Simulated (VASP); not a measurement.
Method: PBE GGA, VASP's PBE PAW potentials (set 64) (plane waves; VASP).

Input for VASP

### INCAR
```
SYSTEM  =  CdTe
PREC  =  Accurate; ENCUT  =  400; LREAL  =  .FALSE.
LASPH  =  .TRUE.
EDIFF  =  1E-8; NELM  =  100; ALGO  =  Normal
LMAXMIX  =  4
ISMEAR  =  0; SIGMA  =  0.05
GGA  =  PE
IBRION  =  1; NSW  =  30; ISIF  =  2
EDIFFG  =  -0.001
LWAVE  =  .FALSE.; LCHARG  =  .FALSE.
```

File POSCAR:
```
CdTe
1
    0.0000000000     3.3688989097     3.3688989097
    3.3688989097     0.0000000000     3.3688989097
    3.3688989097     3.3688989097     0.0000000000
Cd Te
1 1
Direct
  1.0000000000   1.0000000000   1.0000000000
  0.2500000000   0.2500000000   0.2500000000
```

KPOINTS:
```
Automatic mesh
0
Gamma
6 6 6
0 0 0
```

POTCAR, in this order: Cd Te (PBE.64 set). Program: vasp_std.

The resulting files:

OSZICAR:
```
       N       E                     dE             d eps       ncg     rms          rms(c)
DAV:   1     0.893481821595E+02    0.89348E+02   -0.71000E+03   416   0.949E+02
DAV:   2    -0.120313545190E+01   -0.90551E+02   -0.87660E+02   476   0.254E+02
DAV:   3    -0.499509937860E+01   -0.37920E+01   -0.37868E+01   496   0.548E+01
DAV:   4    -0.503117551894E+01   -0.36076E-01   -0.36073E-01   589   0.473E+00
DAV:   5    -0.503126875017E+01   -0.93231E-04   -0.93231E-04   481   0.225E-01    0.463E+00
DAV:   6    -0.479977586881E+01    0.23149E+00   -0.47762E-01   466   0.822E+00    0.388E+00
DAV:   7    -0.478455038841E+01    0.15225E-01   -0.11143E-01   461   0.236E+00    0.157E+00
DAV:   8    -0.478539388219E+01   -0.84349E-03   -0.92093E-03   446   0.129E+00    0.444E-01
DAV:   9    -0.478575649741E+01   -0.36262E-03   -0.10609E-03   481   0.347E-01    0.870E-02
DAV:  10    -0.478582490295E+01   -0.68406E-04   -0.11955E-04   446   0.116E-01    0.490E-02
DAV:  11    -0.478587321056E+01   -0.48308E-04   -0.82517E-05   434   0.583E-02    0.301E-02
DAV:  12    -0.478587235049E+01    0.86006E-06   -0.31206E-06   507   0.147E-02    0.162E-02
DAV:  13    -0.478587239679E+01   -0.46292E-07   -0.87457E-07   436   0.498E-03    0.918E-03
DAV:  14    -0.478587253031E+01   -0.13353E-06   -0.55582E-07   464   0.447E-03    0.448E-03
DAV:  15    -0.478587258384E+01   -0.53523E-07   -0.31468E-08   481   0.156E-03    0.225E-03
DAV:  16    -0.478587269532E+01   -0.11148E-06   -0.17468E-08   401   0.719E-04    0.325E-04
DAV:  17    -0.478587268501E+01    0.10303E-07   -0.82912E-10   253   0.263E-04    0.106E-04
DAV:  18    -0.478587268130E+01    0.37107E-08   -0.10567E-10   218   0.874E-05
   1 F= -.47858727E+01 E0= -.47858727E+01  d E =-.478587E+01
```

File OUTCAR:
```
------------------------ aborting loop because EDIFF is reached ----------------------------------------
  FORCE on cell =-STRESS in cart. coord.  units (eV):
  Direction    XX          YY          ZZ          XY          YZ          ZX
  --------------------------------------------------------------------------------------
  Total       -0.8786287     -0.8786287     -0.8786287      0.0000000      0.0000000      0.0000000
  in kB      -18.4086541    -18.4086541    -18.4086541      0.0000000      0.0000000      0.0000000
  external PRESSURE =     -18.4086541 kB  Pullay stress =       0.0000000 kB
  volume of cell :       76.47
      direct lattice vectors                 reciprocal lattice vectors
     0.000000000  3.368898910  3.368898910    -0.148416445  0.148416445  0.148416445
     3.368898910  0.000000000  3.368898910     0.148416445 -0.148416445  0.148416445
     3.368898910  3.368898910  0.000000000     0.148416445  0.148416445 -0.148416445
  FREE ENERGIE OF THE ION-ELECTRON SYSTEM (eV)
  ---------------------------------------------------
  free  energy   TOTEN  =        -4.7858726813 eV

  energy  without entropy=       -4.7858726813  energy(sigma->0) =       -4.78587268

 reached required accuracy - stopping structural energy minimisation
```
(Selected blocks of OUTCAR.)

The compound is CdTe in the zinc blende structure. This cell is one point of a volume scan, at 1.06 of the reference volume.
